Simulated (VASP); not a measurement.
Here is the system:

```
CdTe
1.0
    4.72813     0.00000     0.00000
   -2.36407     4.09468     0.00000
    0.00000     0.00000    15.38981
Cd Te
1 1
Cartesian
  2.36407   1.36489   7.69491
  0.00000   2.72979   7.69491
```

Level of theory: r2SCAN meta-GGA, VASP's PBE PAW potentials (set 64) (plane waves; VASP). Settings: 400 eV cut-off, 7×7×1 Γ-centred mesh, tetrahedra with Blöchl corrections, potentials Cd Te.

The cell holds a wide vacuum, so values per volume refer to the whole cell. Unless said otherwise, spin-orbit coupling is left out, though it shifts the bands of the heavy elements here.

Q: Tabulate the total density of states (states/eV per cell) against energy (eV; zero at the valence-band maximum or, without a gap, the Fermi level).

A: 
(E (eV), DOS (states/eV)): (-9.89, 0.00); (-9.67, 0.00); (-9.56, 0.00); (-9.33, 0.00); (-9.11, 0.00); (-8.99, 0.00); (-8.77, 0.00); (-8.54, 0.00); (-8.43, 0.14); (-8.21, 21.0); (-7.98, 0.01); (-7.87, 0.00); (-7.65, 7.91); (-7.42, 0.00); (-7.31, 0.00); (-7.08, 0.00); (-6.86, 0.00); (-6.75, 0.00); (-6.52, 0.00); (-6.30, 0.00); (-6.19, 0.00); (-5.96, 0.00); (-5.85, 0.00); (-5.62, 0.00); (-5.40, 0.00); (-5.29, 0.00); (-5.06, 0.00); (-4.84, 0.00); (-4.73, 0.00); (-4.50, 0.00); (-4.28, 0.00); (-4.16, 0.00); (-3.94, 0.00); (-3.71, 1.51); (-3.60, 3.62); (-3.38, 1.53); (-3.15, 0.73); (-3.04, 0.70); (-2.82, 0.62); (-2.59, 0.51); (-2.48, 0.45); (-2.25, 0.33); (-2.03, 0.98); (-1.92, 1.08); (-1.69, 1.31); (-1.47, 1.87); (-1.36, 1.99); (-1.13, 1.65); (-0.91, 4.11); (-0.79, 0.26); (-0.57, 2.76); (-0.34, 2.89); (-0.23, 4.32); (-0.01, 1.07); (0.22, 0.00); (0.33, 0.00); (0.55, 0.00); (0.78, 0.00); (0.89, 0.00); (1.12, 0.00); (1.23, 0.00); (1.45, 0.01); (1.68, 0.06); (1.79, 0.08); (2.02, 0.13); (2.24, 0.18); (2.35, 0.20); (2.58, 0.32); (2.80, 0.44); (2.91, 0.50); (3.14, 1.47); (3.36, 1.52); (3.48, 1.45); (3.70, 1.28); (3.92, 1.94); (4.04, 1.41); (4.26, 1.84); (4.49, 1.92); (4.60, 1.96); (4.82, 1.42)
The Cd d peaks near -8.21 and -7.65 eV are narrower than the spacing of the points, so their heights and electron counts can't be read from this table. The 7×7×1 mesh is coarse for a density of states: the fine structure of the other bands isn't converged, and the slow rise above the conduction-band edge comes from interpolation between few k-points (a parabolic band edge in two dimensions gives a step).
Within 2 eV below the valence-band maximum the largest weight inside VASP's projection spheres is Te p.

The cell is a hypothetical one-atom-thick sheet with vacuum, held flat by symmetry, not the bulk crystal of CdTe.
